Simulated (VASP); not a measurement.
Here is a VASP 6.6.1 calculation.

Contents of POSCAR:

```
LaPtSO
1.0
    3.9695189500     -0.0003973100      0.0053143700
   -0.0003973100      4.0223395400     -0.0262883600
    0.0118603000     -0.0586714800      8.5746774400
Pt O S La
2 2 2 2
Direct
    0.7480320000      0.2452610000      0.5016580000
    0.2303330000      0.7612370000      0.5011460000
    0.7543360000      0.2440840000      0.0035620000
    0.2501220000      0.7535480000      0.0016130000
    0.2498850000      0.2455000000      0.6929280000
    0.7434660000      0.7416480000      0.3080680000
    0.2571460000      0.2518960000      0.1304050000
    0.7553140000      0.7473270000      0.8647760000
```

INCAR.step1

```
PREC = Accurate ; ENCUT = 520
EDIFF = 1E-5 ; ISMEAR = 0
SIGMA = 0.0255 ; LREAL = False
LASPH = True ; NELM = 80
ALGO = Normal ; ISIF = 2
LWAVE = True ; LCHARG = False
NBANDS = 43 ; GGA = PE
```

File INCAR.step2:

```
PREC = Accurate ; ENCUT = 520
EDIFF = 1E-7 ; ISMEAR = 0
SIGMA = 0.0255 ; LREAL = False
LASPH = True ; NELM = 80
ALGO = Normal ; ISIF = 2
LWAVE = False ; LCHARG = False
GGA = PE ; LHFCALC = True
HFSCREEN = 0.2079 ; PRECFOCK = Fast
NBANDS = 43 ; ISTART = 1
```

Contents of KPOINTS:

```
Automatic mesh
0
Gamma
  3 3 1
```

Potentials or basis: VASP PAW PBE potentials, release 64 (Pt, O, S, La).

Run with:

```sh
$ cat potpaw_PBE.64/Pt/POTCAR potpaw_PBE.64/O/POTCAR potpaw_PBE.64/S/POTCAR potpaw_PBE.64/La/POTCAR > POTCAR
$ cp INCAR.step1 INCAR
$ mpirun -np 1 vasp_std > vasp.out
$ cp INCAR.step2 INCAR
$ mpirun -np 1 vasp_std > vasp.out
```

**Question.** What does it give for the largest force?

**Answer.** 2.827 eV/Å.

**Question.** Estimate the band gap on the k mesh.

**Answer.** None (metal or under the smearing width).

**Question.** Predict the pressure.

**Answer.** 2.6 GPa.

Stress tensor (GPa, compression positive):
```
 3.47 -1.13 -0.25
-1.13  1.28  0.70
-0.25  0.70  3.18
```

Caveat: the k mesh is coarse (spacing up to 0.73 Å⁻¹), so the values aren't converged, least of all with exact exchange; the PAW data sets were made with another functional, which shifts forces and pressure a little. The run has no spin-orbit coupling, so splittings on La, Pt are missing.

Run time: the HSE06 single point behind this (8 atoms in its input) took 6.4 min on one MPI rank of Intel Xeon 6975P-C (Granite Rapids). The host was shared with other jobs.
